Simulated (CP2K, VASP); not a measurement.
An input for CP2K (LDA (Pade form), GPW, DZVP-MOLOPT-SR-GTH basis, GTH-PADE potentials (GTH_POTENTIALS)):

```
&GLOBAL
  PROJECT run
  RUN_TYPE ENERGY_FORCE
  PRINT_LEVEL LOW
&END GLOBAL
&FORCE_EVAL
  METHOD Quickstep
  STRESS_TENSOR ANALYTICAL
  &DFT
    BASIS_SET_FILE_NAME BASIS_MOLOPT
    POTENTIAL_FILE_NAME GTH_POTENTIALS
    &QS
      METHOD GPW
      EPS_DEFAULT 1E-10
    &END QS
    &MGRID
      CUTOFF 500
      REL_CUTOFF 50
      NGRIDS 5
    &END MGRID
    &SCF
      SCF_GUESS ATOMIC
      EPS_SCF 1E-6
      MAX_SCF 100
      ADDED_MOS 8
      &DIAGONALIZATION
        ALGORITHM STANDARD
      &END DIAGONALIZATION
      &MIXING
        METHOD BROYDEN_MIXING
        ALPHA 0.2
        NBUFFER 8
      &END MIXING
      &SMEAR ON
        METHOD FERMI_DIRAC
        ELECTRONIC_TEMPERATURE [K] 580.23
      &END SMEAR
    &END SCF
    &KPOINTS
      SCHEME MONKHORST-PACK 6 6 6
      GAMMA_CENTERED T
    &END KPOINTS
    &XC
      &XC_FUNCTIONAL PADE
      &END XC_FUNCTIONAL
    &END XC
    &PRINT
      &MO
        EIGENVALUES T
        OCCUPATION_NUMBERS T
        NDIGITS 8
        FILENAME mo
        &EACH
          QS_SCF 0
        &END EACH
        ADD_LAST NUMERIC
      &END MO
      &MULLIKEN OFF
      &END MULLIKEN
    &END PRINT
  &END DFT
  &SUBSYS
    &CELL
      A 6.08352000 0.00000000 0.00000000
      B 0.69180800 6.04405600 0.00000000
      C -3.38766400 -3.02202800 4.04972800
      PERIODIC XYZ
    &END CELL
    &COORD
      In       0.00000000     0.00000000     0.00000000
      P        3.04176000     0.00000000     2.02486400
      S       -2.13361814     0.60558419     3.75365239
      S        1.08439099     0.57058911     2.17749825
      S        3.74668823     0.83338466     0.29607561
      S        4.07786692     4.03449804     1.87222975
    &END COORD
    &KIND In
      BASIS_SET DZVP-MOLOPT-SR-GTH-q13
      POTENTIAL GTH-PADE-q13
    &END KIND
    &KIND P
      BASIS_SET DZVP-MOLOPT-SR-GTH-q5
      POTENTIAL GTH-PADE-q5
    &END KIND
    &KIND S
      BASIS_SET DZVP-MOLOPT-SR-GTH-q6
      POTENTIAL GTH-PADE-q6
    &END KIND
  &END SUBSYS
  &PRINT
    &FORCES ON
    &END FORCES
    &STRESS_TENSOR ON
    &END STRESS_TENSOR
  &END PRINT
&END FORCE_EVAL
```

### Question
Write the VASP files for the same calculation.

### Answer
One set of files that does it:

### KPOINTS
```
kpoints
0
Gamma
 6 6 6
0 0 0
```

### POSCAR
```
InPS4
1
   -2.8635900000     2.8635900000     4.5397050000
    2.8635900000    -2.8635900000     4.5397050000
    2.8635900000     2.8635900000    -4.5397050000
In P S
1 1 4
Direct
  0.0000000000   0.0000000000   0.0000000000
  0.7500000000   0.2500000000   0.5000000000
  0.1013300000   0.5636400000   0.9268900000
  0.4363600000   0.3632500000   0.5376900000
  0.6367500000   0.1744400000   0.0731100000
  0.8255600000   0.8986700000   0.4623100000
```

**INCAR**
```
ALGO=Normal
EDIFF=1E-6
ENCUT=300
ISIF=2
ISMEAR=-1
LASPH=.TRUE.
LCHARG=.FALSE.
LMAXMIX=4
LREAL=.FALSE.
LWAVE=.FALSE.
NELM=100
PREC=Accurate
SIGMA=0.05
SYSTEM=InPS4
```

POTCAR, in this order: In_d P S (LDA.64 set). Program: vasp_std.

The two runs describe the same crystal, functional and task. Each code takes its own potentials, basis and convergence tests.

VASP's LDA is the Perdew-Zunger fit; the other code's may be Perdew-Wang, which differs slightly.

The structure comes from a computed database's InPS4 entry (I-4); how it stands against other phases isn't given here. The cell was not relaxed at this level, and it may have been scaled.
